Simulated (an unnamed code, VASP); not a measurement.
# TiO2 in two plane-wave programs

Wanted: the spread between two codes on one cell, functional and k mesh. The cell is taken from a series of runs on this material, whose earlier steps may have relaxed, scaled, displaced or heated it; both programs get it as it stands.

Main program and level: unnamed code; plane waves, with VASP 6.6.1 beside it; PBE.

## 1. The structure

The cell holds 3 atoms: 1 Ti and 2 O. Cell: a = 2.882 Å, b = 2.839 Å, c = 28.700 Å, α = 90.0°, β = 90.0°, γ = 120.5°. Vacuum lies along c.

Structure file:

```
Ti O
1.0
     2.88165    0.00000    0.00000
    -1.44083    2.44567    0.00000
     0.00000    0.00000   28.70000
Ti O
1 2
Direct
  0.33309 0.66618 0.34843
  0.66679 0.33358 0.38782
  0.66679 0.33358 0.30904
```

## 2. VASP: zone-centre phonons, PBE, pair 1

Second derivatives magnify differences that forces hide, and they need a tight electronic threshold.

Lines of VASP's logs that name or quote its potential files are left out.

Input file INCAR:

```
SYSTEM = TiO2
PREC = Accurate
ENCUT = 600
EDIFF = 1E-08
NELM = 120
ISMEAR = 0
SIGMA = 0.01
LREAL = .FALSE.
ALGO = Normal
GGA = PE
NBANDS = 18
LASPH = .TRUE.
LORBIT = 11
LWAVE = .FALSE.
LCHARG = .FALSE.
ISIF = 2
IBRION = 8
GGA_COMPAT = .FALSE.
EFERMI = MIDGAP
NELMDL = -8
KPAR = 2
```

Input file POSCAR:

```
TiO2
1.0
    2.8816503617      0.0000000000      0.0000000000
   -1.4408251808      2.4456707697      0.0000000000
    0.0000000000      0.0000000000     28.7000000000
Ti O
1 2
Direct
    0.3330884994      0.6661769987      0.3484320557
    0.6667890837      0.3335781673      0.3878195781
    0.6667890837      0.3335781673      0.3090445332
```

Input file KPOINTS:

```
Automatic mesh
0
Gamma
12 12 1
0 0 0
```

Potentials, in the order of the species: Ti_sv and O (PBE family, release 64).

Run with:

```console
$ mpirun -np 2 vasp_std
```

Numbers of over 12 decimals in the logs are rounded to 6 here.

The program printed:

```text
[banner, memory and clock lines left out]
running    2 mpi-ranks, on    1 nodes
 distrk:  each k-point on    1 cores,    2 groups
 distr:  one band on    1 cores,    1 groups

 POSCAR found type information on POSCAR TiO
 POSCAR found :  2 types and       3 ions
 LDA part: xc-table for (Slater+PW92), standard interpolation
 POSCAR, INCAR and KPOINTS ok, starting setup
 FFT: planning ... GRIDC
 FFT: planning ... GRID_SOFT
 FFT: planning ... GRID
 WAVECAR not read
 entering main loop
       N       E                     dE             d eps       ncg     rms          rms(c)
DAV:   1     0.240542460947E+03    0.24054E+03   -0.12462E+04  1900   0.119E+03
DAV:   2     0.294528954237E+01   -0.23760E+03   -0.23049E+03  2180   0.309E+02
DAV:   3    -0.317053505539E+02   -0.34651E+02   -0.34500E+02  2350   0.122E+02
DAV:   4    -0.330901433571E+02   -0.13848E+01   -0.13829E+01  2198   0.232E+01
DAV:   5    -0.331653783539E+02   -0.75235E-01   -0.75212E-01  2208   0.415E+00
DAV:   6    -0.331673322801E+02   -0.19539E-02   -0.19539E-02  2174   0.617E-01
DAV:   7    -0.331673690593E+02   -0.36779E-04   -0.36779E-04  2306   0.853E-02
DAV:   8    -0.331673694894E+02   -0.43017E-06   -0.43018E-06  2172   0.930E-03    0.215E+01
DAV:   9    -0.273194895159E+02    0.58479E+01   -0.63492E+01  1954   0.807E+01    0.177E+01
DAV:  10    -0.263909337670E+02    0.92856E+00   -0.39586E+01  1866   0.575E+01    0.991E+00
DAV:  11    -0.251060910731E+02    0.12848E+01   -0.41715E+00  1868   0.241E+01    0.172E+00
DAV:  12    -0.251218385145E+02   -0.15747E-01   -0.25831E-01  2038   0.372E+00    0.125E+00
DAV:  13    -0.251356065585E+02   -0.13768E-01   -0.51040E-02  2030   0.206E+00    0.104E+00
DAV:  14    -0.251224277117E+02    0.13179E-01   -0.62222E-02  1676   0.263E+00    0.146E-01
[...]
DAV:  24    -0.251227810920E+02   -0.89450E-05   -0.10987E-06  2044   0.985E-03    0.192E-03
DAV:  25    -0.251227879671E+02   -0.68750E-05   -0.45700E-07  1920   0.529E-03    0.341E-04
DAV:  26    -0.251227897788E+02   -0.18118E-05   -0.32415E-08  1840   0.108E-03    0.440E-04
DAV:  27    -0.251227915230E+02   -0.17441E-05   -0.43884E-08  1664   0.116E-03    0.148E-04
DAV:  28    -0.251227917408E+02   -0.21780E-06   -0.21214E-09  1382   0.331E-04    0.123E-04
DAV:  29    -0.251227918320E+02   -0.91206E-07   -0.16252E-09  1058   0.306E-04    0.427E-05
DAV:  30    -0.251227918599E+02   -0.27861E-07   -0.13478E-10   964   0.144E-04    0.482E-05
DAV:  31    -0.251227918666E+02   -0.67034E-08    0.49628E-11  1014   0.862E-05
   1 F= -.25122792E+02 E0= -.25122792E+02  d E =0.000000E+00
 Linear response reoptimize wavefunctions to high precision
DAV:   1    -0.251227918751E+02   -0.85311E-08    0.10658E-10  1142   0.775E-05
DAV:   2    -0.251227918750E+02    0.40018E-10    0.19655E-10  1012   0.291E-05
 Linear response DOF=           6
 Linear response progress:
  Degree of freedom:   1/  6
       N       E                     dE             d eps       ncg     rms          rms(c)
RMM:   1    -0.687400677563E+00   -0.68740E+00    0.87487E+00  2759   0.124E+02
RMM:   2    -0.659035402132E+00    0.28365E-01   -0.14862E-01  4376   0.355E+00    0.288E-01
RMM:   3    -0.656285912188E+00    0.27495E-02   -0.24284E-02  5079   0.942E-01    0.158E-01
RMM:   4    -0.655514809959E+00    0.77110E-03   -0.13983E-02  5400   0.478E-01    0.271E-02
RMM:   5    -0.656444174647E+00   -0.92936E-03   -0.25428E-03  5817   0.185E-01    0.236E-02
RMM:   6    -0.657331758309E+00   -0.88758E-03   -0.27313E-04  5461   0.712E-02    0.906E-03
RMM:   7    -0.657652643490E+00   -0.32089E-03   -0.81297E-05  5632   0.375E-02    0.352E-03
RMM:   9    -0.657578958839E+00    0.21049E-04   -0.99168E-06  6080   0.941E-03    0.159E-03
RMM:  10    -0.657630588217E+00   -0.51629E-04   -0.14485E-05  5591   0.580E-03    0.352E-04
RMM:  11    -0.657642018966E+00   -0.11431E-04   -0.12700E-05  6266   0.334E-03    0.108E-04
RMM:  12    -0.657650941219E+00   -0.89223E-05   -0.95661E-06  5935   0.214E-03    0.128E-04
RMM:  13    -0.657646121075E+00    0.48201E-05   -0.82232E-06  5835   0.144E-03    0.524E-05
RMM:  14    -0.657645188778E+00    0.93230E-06   -0.52691E-06  6226   0.101E-03    0.100E-04
[...]
RMM:  14    -0.644270823016E+00   -0.14538E-05   -0.49353E-07  3546   0.699E-04    0.317E-05
RMM:  15    -0.644270984997E+00   -0.16198E-06   -0.27251E-07  3835   0.434E-04    0.403E-05
RMM:  16    -0.644271322938E+00   -0.33794E-06   -0.17036E-07  3509   0.283E-04    0.476E-05
RMM:  17    -0.644272987324E+00   -0.16644E-05   -0.12098E-07  3162   0.245E-04    0.390E-05
RMM:  18    -0.644273170666E+00   -0.18334E-06   -0.70789E-08  3293   0.166E-04    0.564E-05
RMM:  19    -0.644272910420E+00    0.26025E-06   -0.19370E-08  3345   0.116E-04    0.381E-05
RMM:  20    -0.644272222169E+00    0.68825E-06   -0.49011E-08  3278   0.972E-05    0.872E-06
RMM:  21    -0.644272475672E+00   -0.25350E-06   -0.35261E-08  3277   0.693E-05    0.197E-05
RMM:  22    -0.644272075977E+00    0.39969E-06   -0.14947E-08  3282   0.547E-05    0.831E-06
RMM:  23    -0.644272024466E+00    0.51511E-07   -0.78731E-09  3602   0.371E-05    0.665E-06
RMM:  24    -0.644271917346E+00    0.10712E-06   -0.71312E-09  3236   0.311E-05    0.497E-07
RMM:  25    -0.644271946154E+00   -0.28808E-07   -0.15660E-09  3351   0.217E-05    0.617E-07
[...]
RMM:  19    -0.989293151104E+00   -0.11576E-06    0.61289E-07  3421   0.126E-04    0.383E-06
RMM:  20    -0.989293244898E+00   -0.93794E-07    0.76927E-08  3297   0.848E-05    0.171E-06
RMM:  21    -0.989293215381E+00    0.29517E-07    0.28783E-07  3305   0.565E-05    0.107E-06
RMM:  22    -0.989293237981E+00   -0.22600E-07   -0.10502E-07  3499   0.320E-05    0.531E-07
RMM:  23    -0.989293220037E+00    0.17944E-07    0.56012E-08  3346   0.206E-05    0.503E-07
RMM:  24    -0.989293225075E+00   -0.50382E-08    0.37368E-08  3340   0.129E-05    0.310E-07
 first order change of Fermi-energy   0.17776E-04
 force on displaced ion       1 direction 3 :  -0.000  -0.000 -27.104
 Linear response progress:
  Degree of freedom:   4/  6
       N       E                     dE             d eps       ncg     rms          rms(c)
RMM:   1    -0.366495130114E+00   -0.36650E+00    0.15659E-01  6034   0.385E+00
RMM:   2    -0.353339513566E+00    0.13156E-01   -0.14264E-02  4967   0.969E-01    0.195E-01
RMM:   3    -0.355340393549E+00   -0.20009E-02   -0.35325E-03  5997   0.324E-01    0.105E-01
RMM:   4    -0.357347341857E+00   -0.20069E-02   -0.90692E-04  5801   0.194E-01    0.253E-02
RMM:   5    -0.357629420923E+00   -0.28208E-03   -0.38357E-04  6593   0.870E-02    0.628E-03
RMM:   6    -0.357625548899E+00    0.38720E-05   -0.73315E-05  6636   0.390E-02    0.432E-03
RMM:   7    -0.357610947765E+00    0.14601E-04   -0.18796E-05  6612   0.199E-02    0.303E-03
RMM:   8    -0.357604392013E+00    0.65558E-05   -0.78527E-06  6591   0.114E-02    0.102E-03
RMM:   9    -0.357612768740E+00   -0.83767E-05   -0.51063E-06  6610   0.621E-03    0.339E-04
RMM:  10    -0.357615569015E+00   -0.28003E-05    0.27909E-07  6779   0.345E-03    0.102E-04
RMM:  11    -0.357615772526E+00   -0.20351E-06   -0.15704E-06  6806   0.195E-03    0.508E-05
RMM:  12    -0.357615282190E+00    0.49034E-06   -0.64241E-08  6829   0.114E-03    0.310E-05
RMM:  13    -0.357615227932E+00    0.54258E-07   -0.42994E-07  6777   0.665E-04    0.271E-05
RMM:  14    -0.357615235695E+00   -0.77630E-08   -0.77580E-08  6787   0.389E-04    0.145E-05
 first order change of Fermi-energy   0.20193E-04
 force on displaced ion       2 direction 1 :  -0.934   0.074  -0.004
 Linear response progress:
  Degree of freedom:   5/  6
       N       E                     dE             d eps       ncg     rms          rms(c)
RMM:   1    -0.367075548875E+00   -0.36708E+00    0.14360E-01  3498   0.387E+00
RMM:   2    -0.352905844669E+00    0.14170E-01   -0.14748E-02  2880   0.982E-01    0.197E-01
RMM:   3    -0.354903331093E+00   -0.19975E-02   -0.34915E-03  3427   0.324E-01    0.106E-01
RMM:   4    -0.356932678093E+00   -0.20293E-02   -0.98423E-04  3364   0.198E-01    0.275E-02
RMM:   5    -0.357182614084E+00   -0.24994E-03   -0.38717E-04  3774   0.951E-02    0.219E-02
RMM:   6    -0.357236542712E+00   -0.53929E-04   -0.85525E-05  3498   0.522E-02    0.573E-03
RMM:   7    -0.357217898315E+00    0.18644E-04   -0.36282E-05  3892   0.279E-02    0.348E-03
RMM:   8    -0.357222944988E+00   -0.50467E-05   -0.97647E-06  3774   0.143E-02    0.208E-03
RMM:   9    -0.357223418419E+00   -0.47343E-06   -0.43424E-06  3724   0.826E-03    0.732E-04
RMM:  10    -0.357219785693E+00    0.36327E-05   -0.14370E-06  3890   0.462E-03    0.416E-04
RMM:  11    -0.357218784207E+00    0.10015E-05   -0.11024E-06  3920   0.258E-03    0.199E-04
RMM:  12    -0.357218206185E+00    0.57802E-06   -0.15594E-06  3980   0.150E-03    0.810E-05
RMM:  13    -0.357217567840E+00    0.63834E-06   -0.73687E-07  4033   0.854E-04    0.208E-05
RMM:  14    -0.357217668551E+00   -0.10071E-06   -0.70610E-07  4035   0.494E-04    0.131E-05
RMM:  15    -0.357217577701E+00    0.90850E-07    0.58599E-08  4014   0.293E-04    0.705E-06
RMM:  16    -0.357217576969E+00    0.73175E-09   -0.19007E-07  4028   0.174E-04    0.487E-06
RMM:  17    -0.357217573394E+00    0.35759E-08    0.50340E-08  3889   0.107E-04    0.331E-06
 first order change of Fermi-energy   0.25843E+00
 force on displaced ion       2 direction 2 :  -0.000  -0.921  -0.413
 Linear response progress:
  Degree of freedom:   6/  6
       N       E                     dE             d eps       ncg     rms          rms(c)
RMM:   1    -0.426964191508E+00   -0.42696E+00    0.11767E-01  3371   0.389E+00
RMM:   2    -0.408709521725E+00    0.18255E-01   -0.15732E-02  2976   0.936E-01    0.295E-01
RMM:   3    -0.409669627167E+00   -0.96011E-03   -0.23525E-03  3077   0.308E-01    0.171E-01
RMM:   4    -0.410522122564E+00   -0.85250E-03   -0.16290E-03  2904   0.281E-01    0.148E-01
RMM:   5    -0.410911978689E+00   -0.38986E-03   -0.55580E-04  3013   0.167E-01    0.226E-02
RMM:   6    -0.410745988829E+00    0.16599E-03   -0.21664E-04  3531   0.780E-02    0.137E-02
RMM:   7    -0.410734030151E+00    0.11959E-04   -0.39656E-05  3753   0.328E-02    0.132E-02
RMM:   8    -0.410738727980E+00   -0.46978E-05   -0.82198E-06  3829   0.148E-02    0.151E-02
RMM:   9    -0.410685398581E+00    0.53329E-04   -0.44228E-06  3339   0.135E-02    0.866E-03
RMM:  10    -0.410643909394E+00    0.41489E-04   -0.13822E-05  3384   0.120E-02    0.236E-03
RMM:  11    -0.410634061053E+00    0.98483E-05   -0.10635E-05  3416   0.690E-03    0.204E-03
RMM:  12    -0.410625681073E+00    0.83800E-05   -0.86073E-07  3533   0.290E-03    0.191E-03
RMM:  13    -0.410622279912E+00    0.34012E-05    0.47832E-06  3508   0.216E-03    0.117E-03
RMM:  14    -0.410616138898E+00    0.61410E-05    0.56944E-06  3431   0.214E-03    0.196E-04
RMM:  15    -0.410614804726E+00    0.13342E-05   -0.40486E-07  3693   0.107E-03    0.163E-04
RMM:  16    -0.410613700550E+00    0.11042E-05    0.30303E-06  3597   0.599E-04    0.276E-04
RMM:  17    -0.410613451039E+00    0.24951E-06    0.13044E-06  3462   0.407E-04    0.132E-04
RMM:  18    -0.410613084721E+00    0.36632E-06    0.11723E-06  3473   0.342E-04    0.136E-05
RMM:  19    -0.410613010895E+00    0.73826E-07    0.88681E-07  3814   0.155E-04    0.208E-05
RMM:  20    -0.410612928853E+00    0.82042E-07    0.34542E-07  3711   0.880E-05    0.166E-05
RMM:  21    -0.410612914439E+00    0.14414E-07    0.15451E-07  3776   0.524E-05    0.121E-05
RMM:  22    -0.410612867904E+00    0.46535E-07    0.13217E-07  3398   0.526E-05    0.187E-06
RMM:  23    -0.410612852719E+00    0.15184E-07    0.97137E-08  3735   0.243E-05    0.255E-06
RMM:  24    -0.410612844050E+00    0.86694E-08    0.44457E-08  3400   0.176E-05    0.190E-06
 first order change of Fermi-energy  -0.20653E+01
 force on displaced ion       2 direction 3 :  -0.000  -0.357 -22.055
 Linear response finished
```

Parts of OUTCAR (step 2):

```text
ion  position               nearest neighbor table
   1  0.333  0.666  0.348-   2 1.99   3 1.99   2 2.00   2 2.00   3 2.00   3 2.00
   2  0.667  0.334  0.388-   1 1.99   1 2.00   1 2.00
   3  0.667  0.334  0.309-   1 1.99   1 2.00   1 2.00

  LATTYP: Found a base centered orthorhombic cell.
 ALAT       =     2.8816503617
 B/A-ratio  =     1.6974097914
 C/A-ratio  =     9.9595705230

 Subroutine GETGRP returns: Found  4 space group operations
 (whereof  2 operations were pure point group operations)

The static configuration has the point symmetry C_1h.
 The point group associated with its full space group is C_2v.

 Found     43 irreducible k-points:

   k-points           NKPTS =     43   k-points in BZ     NKDIM =     43   number of bands    NBANDS=     18

   dimension x,y,z NGX =    24 NGY =   24 NGZ =  240
   dimension x,y,z NGXF=    48 NGYF=   48 NGZF=  480

   ENCUT  =  600.0 eV  44.10 Ry    6.64 a.u.   5.76  5.67 57.32*2*pi/ulx,y,z

   NELECT =      24.0000    total number of electrons

 k-points in reciprocal lattice and weights: Automatic mesh
   0.00000000  0.00000000  0.00000000       0.007
   0.08333333 -0.00000000  0.00000000       0.028
   0.16666667 -0.00000000  0.00000000       0.028
   0.25000000 -0.00000000  0.00000000       0.028
   0.33333333  0.00000000  0.00000000       0.028
   0.41666667 -0.00000000  0.00000000       0.028
   0.50000000 -0.00000000  0.00000000       0.014
   0.00000000  0.08333333  0.00000000       0.014
   0.08333333  0.08333333  0.00000000       0.028
[...]
0.16666667  0.41666667  0.00000000       0.014
   0.00000000  0.50000000  0.00000000       0.007

 average (electrostatic) potential at core
       1 -87.2807       2 -80.6236       3 -80.6236

  Total        0.8468202      1.7305982      0.0846235      0.0000000      0.0000000      0.0000000
  in kB        6.7078078     13.7083650      0.6703176      0.0000000      0.0000000      0.0000000
  external PRESSURE =       7.0288301 kB  Pullay stress =       0.0000000 kB

  energy-cutoff  :      600.00
  volume of cell :      202.27
      direct lattice vectors                 reciprocal lattice vectors
     2.881650362  0.000000000  0.000000000     0.347023363  0.204442890  0.000000000
    -1.440825181  2.445670770  0.000000000     0.000000000  0.408885780  0.000000000
     0.000000000  0.000000000 28.700000000     0.000000000  0.000000000  0.034843206

 POSITION                                       TOTAL-FORCE (eV/Angst)
 -----------------------------------------------------------------------------------
      0.00000      1.62925     10.00000        -0.000000     -0.008141     -0.000000
      1.44083      0.81582     11.13042         0.000000      0.004070      0.073599
      1.44083      0.81582      8.86958         0.000000      0.004070     -0.073599
 -----------------------------------------------------------------------------------
    total drift:                               -0.000000      0.000069      0.000043

 Eigenvectors and eigenvalues of the dynamical matrix
 ----------------------------------------------------

   1 f  =   21.605308 THz   135.750154 2PiTHz  720.675502 cm-1    89.352334 meV
             X         Y         Z           dx          dy          dz
      0.000000  1.629250 10.000000     0.000000    0.014351   -0.000000
      1.440825  0.815822 11.130422    -0.000000   -0.012590   -0.706922
      1.440825  0.815822  8.869578    -0.000000   -0.012590    0.706922

   2 f  =   18.592002 THz   116.816995 2PiTHz  620.162438 cm-1    76.890308 meV
             X         Y         Z           dx          dy          dz
      0.000000  1.629250 10.000000    -0.000000   -0.000000    0.632674
      1.440825  0.815822 11.130422    -0.000000   -0.013951   -0.547419
      1.440825  0.815822  8.869578     0.000000    0.013951   -0.547419

   3 f  =   12.822633 THz    80.566977 2PiTHz  427.716987 cm-1    53.030124 meV
             X         Y         Z           dx          dy          dz
      0.000000  1.629250 10.000000    -0.000000   -0.632419   -0.000000
      1.440825  0.815822 11.130422     0.000000    0.547505   -0.016170
      1.440825  0.815822  8.869578     0.000000    0.547505    0.016170

   4 f  =   12.706815 THz    79.839273 2PiTHz  423.853726 cm-1    52.551141 meV
             X         Y         Z           dx          dy          dz
      0.000000  1.629250 10.000000     0.633567   -0.000000    0.000000
      1.440825  0.815822 11.130422    -0.547080    0.000000   -0.000000
      1.440825  0.815822  8.869578    -0.547080    0.000000    0.000000

   5 f/i=    0.003199 THz     0.020099 2PiTHz    0.106701 cm-1     0.013229 meV
             X         Y         Z           dx          dy          dz
      0.000000  1.629250 10.000000    -0.000000    0.000000   -0.774318
      1.440825  0.815822 11.130422    -0.000000   -0.000013   -0.447455
      1.440825  0.815822  8.869578    -0.000000    0.000013   -0.447455

   6 f/i=    0.006683 THz     0.041992 2PiTHz    0.222929 cm-1     0.027640 meV
             X         Y         Z           dx          dy          dz
      0.000000  1.629250 10.000000     0.000000   -0.774494   -0.000000
      1.440825  0.815822 11.130422     0.000000   -0.447303    0.000105
      1.440825  0.815822  8.869578     0.000000   -0.447303   -0.000105

   7 f/i=    0.010460 THz     0.065719 2PiTHz    0.348892 cm-1     0.043257 meV
             X         Y         Z           dx          dy          dz
      0.000000  1.629250 10.000000     0.773687    0.000000   -0.000000
      1.440825  0.815822 11.130422     0.448000    0.000000   -0.000000
      1.440825  0.815822  8.869578     0.448000    0.000000   -0.000000

   8 f/i=    8.253748 THz    51.859828 2PiTHz  275.315397 cm-1    34.134743 meV
             X         Y         Z           dx          dy          dz
      0.000000  1.629250 10.000000    -0.000000    0.000000    0.000000
      1.440825  0.815822 11.130422    -0.707107    0.000000   -0.000000
      1.440825  0.815822  8.869578     0.707107   -0.000000   -0.000000

   9 f/i=    8.410236 THz    52.843071 2PiTHz  280.535273 cm-1    34.781925 meV
             X         Y         Z           dx          dy          dz
      0.000000  1.629250 10.000000    -0.000000    0.000000    0.012471
      1.440825  0.815822 11.130422     0.000000    0.706969   -0.010811
      1.440825  0.815822  8.869578    -0.000000   -0.706969   -0.010811

 ELASTIC MODULI CONTR FROM IONIC RELAXATION (kBar)
 Direction    XX          YY          ZZ          XY          YZ          ZX
 --------------------------------------------------------------------------------
 XX         -22.4738    -19.5682   -115.1796     -0.0000     -0.0000     -0.0000
 YY         -19.5682    -28.6706   -116.8941     -0.0000      0.0000      0.0000
 ZZ        -115.1796   -116.8941   -614.0083     -0.0000     -0.0000     -0.0000
 XY          -0.0000     -0.0000     -0.0000     -0.2161     -0.0000      0.0000
 YZ           0.0000     -0.0000     -0.0000     -0.0000     -0.1596     -0.0000
 ZX          -0.0000      0.0000     -0.0000      0.0000     -0.0000      0.0000
 --------------------------------------------------------------------------------
```

This run has no spin polarisation, so a moment on Ti, if there is one, isn't seen.

[end of part 1 of 3]

[Lines on the potential files, build, host, timing and source positions are cut from VASP's logs without a mark.]

[Logs are printed without paths, hosts, clocks, repeated set-up lines and the standing remarks that a program may print on its own settings, such as how far it seeks lower states.]

[Hosts, paths, dates, database ids (printed as entryN), source tags and the programs' standing remarks are cut or masked in the printed files.]

[VASP runs that did not converge can be left out without a line of their own.]
